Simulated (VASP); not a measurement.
Calculation: PBE GGA with D3 dispersion (Becke-Johnson damping), VASP's PBE PAW potentials (set 64) (plane waves; VASP).

VASP ran on this input.

KPOINTS:
```
Automatic mesh
0
Gamma
10 10 6
0 0 0
```

**INCAR**
```
# general
SYSTEM   =  MnAs
PREC     =  Accurate
ENCUT    =  520   # plane-wave cut-off (eV)
LREAL    =  .FALSE.
LASPH    =  .TRUE.   # aspherical one-centre terms

# electronic loop
EDIFF    =  1E-7   # SCF stop (eV)
NELM     =  100   # most electronic steps
ALGO     =  Normal
LMAXMIX  =  4

# smearing
ISMEAR   =  1   # Methfessel-Paxton
SIGMA    =  0.1

# functional
GGA      =  PE
IVDW     =  12

# spin
ISPIN    =  2   # spin-polarised
MAGMOM   =  2*2.8 2*-0.1

# ions
IBRION   =  2
NSW      =  30
ISIF     =  4   # ions and shape, fixed volume
EDIFFG   =  -0.01

# output
LWAVE    =  .FALSE.
LCHARG   =  .FALSE.
LORBIT   =  10
```

**POSCAR**
```
MnAs
1.0
  1.8356647904  -3.1794642201   0.0000000000
  1.8356647904   3.1794642201   0.0000000000
  0.0000000000   0.0000000000   5.5375422339
Mn As
2 2
Cart
  1.8356647904  -3.1794642201   2.7687711169
  1.8356647904  -3.1794642201   0.0000000000
  1.8356647904   1.0598235263   1.3843855585
  1.8356647904  -1.0598235263   4.1531566754
```

POTCAR, in this order: Mn_pv As (PBE.64 set). Program: vasp_std.

### Question
Predict the energy per atom (σ→0), cell moment, dispersion energy, band gap (on the k-mesh).

### Answer

```yaml
energy per atom (σ→0): -7.457 eV/atom
cell_moment: 5.80 μB
dispersion_energy: -1.560 eV
band gap (on the k-mesh): none (metal, semimetal or under 0.01 eV)
```

File OSZICAR:
```
...
DAV:   3    -0.282701198964E+02    0.16010E-03   -0.97031E-04  5951   0.354E-01    0.124E-01
DAV:   4    -0.282699988799E+02    0.12102E-03   -0.30874E-04  6210   0.182E-01    0.335E-02
DAV:   5    -0.282699945147E+02    0.43652E-05   -0.19821E-05  5752   0.335E-02    0.133E-02
DAV:   6    -0.282699962371E+02   -0.17224E-05   -0.22674E-06  6608   0.136E-02    0.564E-03
DAV:   7    -0.282699990721E+02   -0.28350E-05   -0.56397E-07  5048   0.732E-03    0.265E-03
DAV:   8    -0.282699992812E+02   -0.20909E-06   -0.53514E-08  2833   0.263E-03    0.795E-04
DAV:   9    -0.282699991860E+02    0.95201E-07   -0.12586E-08  2819   0.111E-03
   3 F= -.29829643E+02 E0= -.29829673E+02  d E =-.397507E-03  mag=     5.7992
```

The compound is MnAs in the NiAs type structure. This cell is one point of a volume scan, at 1.06 of the reference volume. Symmetry was kept, so distortions that lower it aren't found.
